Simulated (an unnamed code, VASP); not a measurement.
# Ga12Ge13O44 in two plane-wave programs, part 3 of 3

Aim: how closely do two programs agree when they are given the same cell, functional and k mesh? Of the first pair: The structure shown is frame 111 of the unnamed code's trajectory.

VASP 6.6.1 and the unnamed code.

So far. Step 6 (VASP: single point, LDA, pair 2): The run ends at a pressure of -5.37 GPa, with forces up to 2.7 eV/Å.

## Step 9: VASP: single point, LDA, pair 3

Level of this step: LDA; plane waves and PAW (Ga_d, Ge_d, O) (VASP).

The same cell, functional (in two slightly different forms) and mesh now go to VASP, with its own data sets.

Contents of INCAR:

```
SYSTEM = Ga12Ge13O44
PREC = Accurate
ENCUT = 520
EDIFF = 1E-06
NELM = 120
ISMEAR = 0
SIGMA = 0.01
LREAL = Auto
ALGO = Normal
GGA = PW92
NBANDS = 352
LORBIT = 11
LWAVE = .FALSE.
LCHARG = .FALSE.
ISIF = 2
LASPH = .TRUE.
GGA_COMPAT = .FALSE.
EFERMI = MIDGAP
NCORE = 2
```

Contents of POSCAR:

```
Ga12Ge13O44
1.0
   10.1438000000      0.0000000000      0.0000000000
    0.0000000000     10.1438000000      0.0000000000
    0.0000000000      0.0000000000     10.1438000000
Ga Ge O
12 13 44
Direct
    0.3812378004      0.1020722017      0.3785070684
    0.4256393068      0.6171947396      0.3009621641
    0.6320609633      0.9235000690      0.3907608588
    0.5318519687      0.8107612532      0.6271712770
    0.8261795382      0.9945089611      0.5997259410
    0.6744119561      0.6520041799      0.4783808829
    0.6569628739      0.3829925669      0.9696563418
    0.6756048029      0.5684556084      0.7895068909
    0.8116386364      0.2130266764      0.8121019736
    0.1191072379      0.1030876003      0.1452414283
    0.5765097892      0.3800646700      0.2345570693
    0.6512943867      0.1110826318      0.1016482975
    0.9107632248      0.7344190540      0.2608982827
    0.5504938978      0.1547644867      0.6325637335
    0.3681657761      0.9914233325      0.8318381672
    0.0279283898      0.0311421755      0.8565626294
    0.7951458033      0.8350223782      0.9723082080
    0.8385220529      0.1833730949      0.3306453203
    0.4523452749      0.3899327668      0.4936020032
    0.3525404681      0.4524241409      0.7904631400
    0.3876259390      0.9066917723      0.1479623021
    0.9242985863      0.4889489146      0.4432658373
    0.1122459039      0.9004515073      0.4670931998
    0.3543445257      0.3362546580      0.0850075908
    0.2028825489      0.5955657643      0.5674993592
    0.3334844930      0.5413947436      0.4539423096
    0.5677162405      0.4959679804      0.3913227784
    0.2253494746      0.0263017804      0.4343244149
    0.4118969223      0.4691535716      0.1823971293
    0.0188095191      0.8515349277      0.3143200773
    0.9543366391      0.5712750646      0.2942881366
    0.8212602772      0.5765985134      0.5484729589
    0.7644768233      0.0483152270      0.4287150772
    0.9931682407      0.1238687671      0.2877816992
    0.5209290404      0.7640726355      0.4309331809
    0.4110589720      0.2835327984      0.3593229362
    0.7571127191      0.3997417142      0.8184211045
    0.3626944538      0.3628916185      0.6425205544
    0.6814408801      0.2112324770      0.2458841854
    0.8900412074      0.7567873972      0.0907352274
    0.2617165165      0.5847217019      0.7311954100
    0.0745972910      0.4846704391      0.5344644019
    0.5083104951      0.2558902975      0.0697963288
    0.9927344782      0.9288136596      0.5808178395
    0.8616100475      0.3276977070      0.4311697786
    0.4528283286      0.1342494923      0.7828624381
    0.4957806739      0.9887418916      0.2651471835
    0.7263352984      0.7177882056      0.8788422485
    0.3892722648      0.7463080897      0.1948382263
    0.7020938899      0.1169975749      0.7021924722
    0.2292040458      0.9563575780      0.1529900037
    0.1927187050      0.0057177783      0.8167649204
    0.5821684181      0.6329777795      0.6437035431
    0.7137956190      0.9424574617      0.0746367239
    0.7329698929      0.2162996116      0.9791202508
    0.5167590055      0.4758768903      0.8721386463
    0.6869023443      0.4675762535      0.1235730200
    0.7482698791      0.7589759262      0.3380488574
    0.5031940693      0.0416116248      0.5128354266
    0.0145113271      0.0954277490      0.0078964491
    0.2251424515      0.2518385615      0.1445809263
    0.2109465881      0.7647627122      0.5320097005
    0.4103886118      0.8539206215      0.7496993237
    0.2783769396      0.3806561644      0.9238352491
    0.4524537156      0.9670833415      0.9932273901
    0.8908594412      0.9264871153      0.8518208167
    0.6970563300      0.8734202173      0.5691358268
    0.5968079024      0.3026774976      0.5636645044
    0.9509848380      0.1433092135      0.7357696327
```

Contents of KPOINTS:

```
Automatic mesh
0
Gamma
1 1 1
0 0 0
```

The projector-augmented-wave data sets are Ga_d, Ge_d and O (LDA family, release 64).

The run is started by

```sh
> mpirun -np 8 vasp_gam
```

Log:

```text
[... set-up lines as in an earlier step ...]
 entering main loop
       N       E                     dE             d eps       ncg     rms          rms(c)
DAV:   1     0.180867145872E+05    0.18087E+05   -0.21536E+05   824   0.406E+03
DAV:   2     0.430220052819E+04   -0.13785E+05   -0.12972E+05   704   0.113E+03
DAV:   3     0.156732177646E+03   -0.41455E+04   -0.39251E+04   896   0.400E+02
DAV:   4    -0.479347850334E+03   -0.63608E+03   -0.62151E+03   832   0.174E+02
[...]
DAV:  19    -0.467029215549E+03   -0.34314E-05   -0.12531E-05   848   0.188E-02    0.622E-03
DAV:  20    -0.467029216772E+03   -0.12225E-05   -0.58644E-06   784   0.115E-02    0.232E-03
DAV:  21    -0.467029217106E+03   -0.33440E-06   -0.18565E-06   520   0.805E-03
   1 F= -.46702922E+03 E0= -.46702922E+03  d E =0.000000E+00
```

From OUTCAR (step 9):

```text
  Total      -34.7857730    -31.4651899    -27.6333953     -2.9101043     -0.1161853     -2.6596766
  in kB      -53.3961824    -48.2990852    -42.4172782     -4.4670118     -0.1783444     -4.0826051
  external PRESSURE =     -48.0375153 kB  Pullay stress =       0.0000000 kB

 POSITION                                       TOTAL-FORCE (eV/Angst)
 -----------------------------------------------------------------------------------
      3.86720      1.03540      3.83950        -0.289815     -0.829278      0.720205
      4.31760      6.26070      3.05290        -0.074053     -0.252588      1.731155
      6.41150      9.36780      3.96380        -0.101137     -1.522749      0.010757
      5.39500      8.22420      6.36190        -0.724409     -0.178525      0.071373
      8.38060     10.08810      6.08350         0.687242      0.581333      0.782549
      6.84110      6.61380      4.85260         0.130759     -0.081703     -0.690020
      6.66410      3.88500      9.83600        -0.751879     -0.167927      1.327076
      6.85320      5.76630      8.00860        -0.524444      0.160286     -0.461864
      8.23310      2.16090      8.23780        -1.511805      1.644256      0.991686
      1.20820      1.04570      1.47330         0.338139      0.273877      1.506363
      5.84800      3.85530      2.37930         0.822400      0.111578     -0.451021
      6.60660      1.12680      1.03110        -0.709616     -1.141844     -2.172216
      9.23860      7.44980      2.64650        -2.109533      0.517560     -0.562420
      5.58410      1.56990      6.41660        -0.544583     -0.013382      1.991688
[...]
-----------------------------------------------------------------------------------
    total drift:                               -0.009625      0.001642     -0.030817

  FREE ENERGIE OF THE ION-ELECTRON SYSTEM (eV)
  ---------------------------------------------------
  free  energy   TOTEN  =      -467.0292171063 eV

  energy  without entropy=     -467.0292171063  energy(sigma->0) =     -467.02921711

[... 2 parts as in an earlier step ...]

[... 1 further part left out ...]
[key lines of the parts left out:]
E-fermi :   1.3604
```

The run ends at a pressure of -4.80 GPa, with forces up to 2.6 eV/Å.

## Step 10: Differences

Forces on 10 of the 69 atoms, those with the largest forces and the largest differences (eV/Å; atoms numbered as in POSCAR):

```csv
atom,"unnamed code x, y, z","VASP x, y, z"
Ga9,"-1.496, 1.564, 0.944","-1.512, 1.644, 0.992"
Ga12,"-0.617, -1.081, -2.146","-0.710, -1.142, -2.172"
Ge24,"-1.452, 0.488, -2.037","-1.488, 0.540, -2.089"
O30,"1.689, 0.660, 1.555","1.755, 0.730, 1.573"
O33,"1.163, 1.660, -0.917","1.165, 1.689, -0.936"
O48,"-1.210, -1.513, -1.333","-1.251, -1.562, -1.377"
O57,"-0.418, -0.424, -0.032","-0.307, -0.282, 0.002"
O63,"1.030, -1.216, -1.548","1.007, -1.298, -1.551"
O68,"-1.111, 0.845, -0.602","-1.009, 0.943, -0.641"
O69,"1.143, -0.696, 0.412","1.237, -0.711, 0.281"
```

The forces differ by 49 meV/Å r.m.s., which is 5.8 % of the r.m.s. force of 0.839 eV/Å (both taken over all components).

## Step 11: Summary of results

| Quantity | Value |
| --- | --- |
| r.m.s. force difference (single point, LDA, pair 1) | 5.5 % of the r.m.s. force |
| r.m.s. force difference (single point, LDA, pair 2) | 6.0 % of the r.m.s. force |
| r.m.s. force difference (single point, LDA, pair 3) | 5.8 % of the r.m.s. force |

**Reading.** The r.m.s. force difference is 6.0 % of the r.m.s. force (single point, LDA, pair 2), beyond the 3 % picked in this series as the mark of a large difference. What causes the difference of the single point, LDA, pair 1 pair stays open here. What causes the difference of the single point, LDA, pair 2 pair stays open here. What causes the difference of the single point, LDA, pair 3 pair stays open here. How closely two codes agree says nothing of how well the functional describes the real material.

[Lines on the potential files, build, host, timing and source positions are cut from VASP's logs without a mark.]

[Logs are printed without paths, hosts, clocks, repeated set-up lines and the standing remarks that a program may print on its own settings, such as how far it seeks lower states.]

[Hosts, paths, dates, database ids (printed as entryN), source tags and the programs' standing remarks are cut or masked in the printed files.]

[VASP runs that did not converge can be left out without a line of their own.]
